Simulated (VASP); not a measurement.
All values below come from PBE GGA, VASP's PBE PAW potentials (set 64) (plane waves; VASP).

The input files of a VASP run:

### POSCAR
```
Be2C
1.0
  0.0000000000   2.1041357404   2.1041357404
  2.1041357404   0.0000000000   2.1041357404
  2.1041357404   2.1041357404   0.0000000000
Be C
2 1
Cartesian
  1.0520678702   1.0520678702   1.0520678702
  3.1562036106   3.1562036106   3.1562036106
  0.0000000000   0.0000000000   0.0000000000
```

File KPOINTS:
```
K-points
0
G
 9 9 9
```

### INCAR
```
! general
SYSTEM   =  Be2C
PREC     =  Accurate
ENCUT    =  620
LREAL    =  .FALSE.
LASPH    =  .TRUE.

! electronic loop
EDIFF    =  1E-6
NELM     =  100
ALGO     =  Normal

! smearing
ISMEAR   =  0
SIGMA    =  0.05

! functional
GGA      =  PE

! ions
IBRION   =  2
NSW      =  40
ISIF     =  3
EDIFFG   =  -0.02
PSTRESS  =  200

! output
LWAVE    =  .FALSE.
LCHARG   =  .FALSE.
```

POTCAR, in this order: Be C (PBE.64 set). Program: vasp_std.

Output

### OSZICAR
```
       N       E                     dE             d eps       ncg     rms          rms(c)
DAV:   1     0.103464891856E+02    0.10346E+02   -0.48100E+03   568   0.108E+03
DAV:   2    -0.180823817845E+02   -0.28429E+02   -0.27161E+02   888   0.162E+02
DAV:   3    -0.185672113238E+02   -0.48483E+00   -0.48483E+00   688   0.198E+01
DAV:   4    -0.185696028578E+02   -0.23915E-02   -0.23915E-02   888   0.144E+00
DAV:   5    -0.185696047735E+02   -0.19156E-05   -0.19156E-05   712   0.229E-02    0.563E+00
DAV:   6    -0.174434507195E+02    0.11262E+01   -0.40564E+00   568   0.117E+01    0.233E+00
DAV:   7    -0.173681475376E+02    0.75303E-01   -0.21179E-01   848   0.384E+00    0.133E+00
DAV:   8    -0.173578510950E+02    0.10296E-01   -0.11182E-02   568   0.169E+00    0.135E-01
DAV:   9    -0.173578948019E+02   -0.43707E-04   -0.66838E-05   904   0.818E-02    0.104E-01
DAV:  10    -0.173579279273E+02   -0.33125E-04   -0.10141E-04   592   0.967E-02    0.102E-02
DAV:  11    -0.173579249773E+02    0.29500E-05   -0.23575E-05   656   0.286E-02    0.218E-03
DAV:  12    -0.173579249247E+02    0.52645E-07   -0.59785E-07   424   0.804E-03
   1 F= -.15032134E+02 E0= -.15032134E+02  d E =-.150321E+02
```

**OUTCAR**
```
------------------------ aborting loop because EDIFF is reached ----------------------------------------
  FORCE on cell =-STRESS in cart. coord.  units (eV):
  Direction    XX          YY          ZZ          XY          YZ          ZX
  --------------------------------------------------------------------------------------
  Total        2.3306173      2.3306173      2.3306173     -0.0000000      0.0000000      0.0000000
  in kB      200.4150333    200.4150333    200.4150333     -0.0000000      0.0000000      0.0000000
  external PRESSURE =       0.4150333 kB  Pullay stress =     200.0000000 kB
  volume of cell :       18.63
      direct lattice vectors                 reciprocal lattice vectors
     0.000000000  2.104135740  2.104135740    -0.237627255  0.237627255  0.237627255
     2.104135740  0.000000000  2.104135740     0.237627255 -0.237627255  0.237627255
     2.104135740  2.104135740  0.000000000     0.237627255  0.237627255 -0.237627255
  FREE ENERGIE OF THE ION-ELECTRON SYSTEM (eV)
  ---------------------------------------------------
  free  energy   TOTEN  =       -17.3579249247 eV

  energy  without entropy=      -17.3579249247  energy(sigma->0) =      -17.35792492
  enthalpy is  TOTEN    =       -15.0321340152 eV   P V=        2.3257909095

 reached required accuracy - stopping structural energy minimisation
```
(Selected blocks of OUTCAR.)

The compound is Be2C in the antifluorite structure. It was relaxed first under an external pressure of 20 GPa.
